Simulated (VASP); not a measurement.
Output of a VASP run:

File OSZICAR:
```
       N       E                     dE             d eps       ncg     rms          rms(c)
DAV:   1     0.393910854309E+03    0.39391E+03   -0.19809E+04   444   0.127E+03
DAV:   2     0.223990652568E+02   -0.37151E+03   -0.35831E+03   510   0.333E+02
DAV:   3    -0.232341228355E+02   -0.45633E+02   -0.44654E+02   498   0.114E+02
DAV:   4    -0.255205186653E+02   -0.22864E+01   -0.22566E+01   587   0.270E+01
DAV:   5    -0.255826704681E+02   -0.62152E-01   -0.62017E-01   582   0.401E+00    0.114E+01
DAV:   6    -0.250598734916E+02    0.52280E+00   -0.11160E+00   555   0.111E+01    0.857E+00
DAV:   7    -0.250044847407E+02    0.55389E-01   -0.62924E-01   512   0.391E+00    0.255E+00
DAV:   8    -0.249960218674E+02    0.84629E-02   -0.12367E-01   474   0.309E+00    0.907E-01
DAV:   9    -0.249958707680E+02    0.15110E-03   -0.11062E-02   560   0.110E+00    0.296E-01
DAV:  10    -0.249956551111E+02    0.21566E-03   -0.13425E-03   492   0.281E-01    0.117E-01
DAV:  11    -0.249956304422E+02    0.24669E-04   -0.11700E-03   539   0.269E-01    0.613E-02
DAV:  12    -0.249956072394E+02    0.23203E-04   -0.21055E-04   500   0.116E-01    0.397E-02
DAV:  13    -0.249956043656E+02    0.28738E-05   -0.21459E-05   576   0.287E-02    0.160E-02
DAV:  14    -0.249956030995E+02    0.12662E-05   -0.76983E-06   462   0.313E-02    0.236E-03
DAV:  15    -0.249956031735E+02   -0.74024E-07   -0.10557E-06   324   0.121E-02
   1 F= -.24995603E+02 E0= -.24995603E+02  d E =-.364711E-13
```

**OUTCAR**
```
------------------------ aborting loop because EDIFF is reached ----------------------------------------
  FORCE on cell =-STRESS in cart. coord.  units (eV):
  Direction    XX          YY          ZZ          XY          YZ          ZX
  --------------------------------------------------------------------------------------
  Total       -3.2449761     -3.2449761     -3.3311253     -0.0000000      0.0000000     -0.0000000
  in kB      -22.6734504    -22.6734504    -23.2753957     -0.0000001      0.0000000     -0.0000000
  external PRESSURE =     -22.8740988 kB  Pullay stress =       0.0000000 kB
  volume of cell :      229.30
      direct lattice vectors                 reciprocal lattice vectors
    -3.101610000  3.101610000  5.958955000     0.000000000  0.161206599  0.083907329
     3.101610000 -3.101610000  5.958955000     0.161206599  0.000000000  0.083907329
     3.101610000  3.101610000 -5.958955000     0.161206599  0.161206599  0.000000000
 POSITION                                       TOTAL-FORCE (eV/Angst)
 -----------------------------------------------------------------------------------
      0.00000      0.00000      5.95895        -0.000000     -0.000000      0.000000
      3.10161      0.00000      2.97948        -0.000000     -0.000000      0.000000
      0.00000      0.00000      0.00000        -0.000000     -0.000000      0.000000
     -1.39740      1.52444      4.31655        -0.049822      0.026443      0.015970
      1.52444      1.39740      7.60136         0.026443      0.049822     -0.015970
      4.49901      1.57717     -1.64241         0.049822     -0.026443      0.015970
      1.57717      1.70421      1.64241        -0.026443     -0.049822     -0.015970
 -----------------------------------------------------------------------------------
    total drift:                                0.000004      0.000004      0.000004
  FREE ENERGIE OF THE ION-ELECTRON SYSTEM (eV)
  ---------------------------------------------------
  free  energy   TOTEN  =       -24.9956031735 eV

  energy  without entropy=      -24.9956031735  energy(sigma->0) =      -24.99560317
```
(Selected blocks of OUTCAR.)

### POSCAR
```
Ga2HgTe4
1
   -3.1016100000     3.1016100000     5.9589550000
    3.1016100000    -3.1016100000     5.9589550000
    3.1016100000     3.1016100000    -5.9589550000
Ga Hg Te
2 1 4
Direct
  0.5000000000   0.5000000000   0.0000000000
  0.2500000000   0.7500000000   0.5000000000
  0.0000000000   0.0000000000   0.0000000000
  0.6079400000   0.1369200000   0.0204800000
  0.8630800000   0.8835600000   0.4710200000
  0.1164400000   0.5874600000   0.9795200000
  0.4125400000   0.3920600000   0.5289800000
```

Problem. Write an INCAR and KPOINTS that could have produced this output.

Solution. This is not unique; one that fits is the input of the run itself, LDA (Ceperley-Alder, Perdew-Zunger), plane waves, VASP's LDA PAW potentials (set 64).

### INCAR
```
SYSTEM = Ga2HgTe4
PREC = Accurate; ENCUT = 300; LREAL = .FALSE.
LASPH = .TRUE.
EDIFF = 1E-6; NELM = 100; ALGO = Normal
LMAXMIX = 6
ISMEAR = -1; SIGMA = 0.01
ISIF = 2
LWAVE = .FALSE.; LCHARG = .FALSE.
```

### KPOINTS
```
Automatic mesh
0
Gamma
3 3 3
0 0 0
```

POTCAR, in this order: Ga_d Hg Te (LDA.64 set). Program: vasp_std.

At this cut-off the stress carries a Pulay error, which pulls relaxed volumes low.

The structure comes from a computed database's Ga2HgTe4 entry (I-4); how it stands against other phases isn't given here. The cell was not relaxed at this level. The k-mesh is coarse (spacing up to 0.48 per Å, 2π included), so the numbers may not be converged in it. The run is one of a series of settings (GGA removed, POTCAR Ga_d Hg Te (LDA.64 set) against the base run), some of them coarse on purpose.
